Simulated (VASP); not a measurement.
Calculation: PBE GGA, VASP's PBE PAW potentials (set 64) (plane waves; VASP).

The input files of a VASP run:

### POSCAR
```
GaP
1
    0.0000000000     2.7504981288     2.7504981288
    2.7504981288     0.0000000000     2.7504981288
    2.7504981288     2.7504981288     0.0000000000
Ga P
1 1
Direct
  0.0000000000   0.0000000000   0.0000000000
  0.2500000000   0.2500000000   0.2500000000
```

KPOINTS:
```
Regular mesh
0
gamma
8 8 8
```

INCAR:
```
LWAVE  =  .FALSE.
LCHARG  =  .FALSE.
ENCUT  =  480
PSTRESS  =  300   ! kbar
ISMEAR  =  0   ! Gaussian
LASPH  =  .TRUE.   ! aspherical one-centre terms
NSW  =  40
LREAL  =  .FALSE.
LMAXMIX  =  4
IBRION  =  2   ! conjugate gradients
GGA  =  PE   ! PBE
SYSTEM  =  GaP
ISIF  =  3   ! ions, shape and volume
EDIFF  =  1E-7   ! SCF stop (eV)
SIGMA  =  0.05
ALGO  =  Normal   ! blocked Davidson
NELM  =  100   ! most electronic steps
EDIFFG  =  -0.01   ! ionic stop
PREC  =  Accurate
```

POTCAR, in this order: Ga_d P (PBE.64 set). Program: vasp_std.

Energy and stress use the plane-wave basis of the starting cell.

Q: Predict the energy per atom (σ→0), volume per atom, band gap (on the k-mesh).

A: 
```yaml
energy per atom (σ→0): -4.231 eV/atom
band gap (on the k-mesh): 1.14 eV
volume_per_atom: 16.50 Å^3/atom
```

File OSZICAR:
```
...
DAV:   1    -0.847361883973E+01    0.40346E-01   -0.13964E-01  1024   0.916E+00    0.647E-01
DAV:   2    -0.846469478235E+01    0.89241E-02   -0.15897E-02   979   0.407E+00    0.284E-01
DAV:   3    -0.846256963281E+01    0.21251E-02   -0.20036E-03  1009   0.121E+00    0.745E-02
DAV:   4    -0.846234652492E+01    0.22311E-03   -0.28957E-04   946   0.262E-01    0.254E-02
DAV:   5    -0.846232655286E+01    0.19972E-04   -0.12816E-05  1035   0.525E-02    0.123E-02
DAV:   6    -0.846232569536E+01    0.85751E-06   -0.16745E-06  1023   0.216E-02    0.531E-03
DAV:   7    -0.846232573621E+01   -0.40852E-07   -0.10342E-07   517   0.729E-03
   5 F= -.22836482E+01 E0= -.22836482E+01  d E =-.950841E+00
```

The compound is GaP in the zinc blende structure. This run relaxes it under an external pressure of 30 GPa, where real GaP has already left zinc blende for a denser, metallic phase, so the gap is that of a metastable structure. F and E0 on the last line of OSZICAR are enthalpies, which include the PV term; the energy per atom leaves it out. Symmetry was kept, so distortions that lower it aren't found.
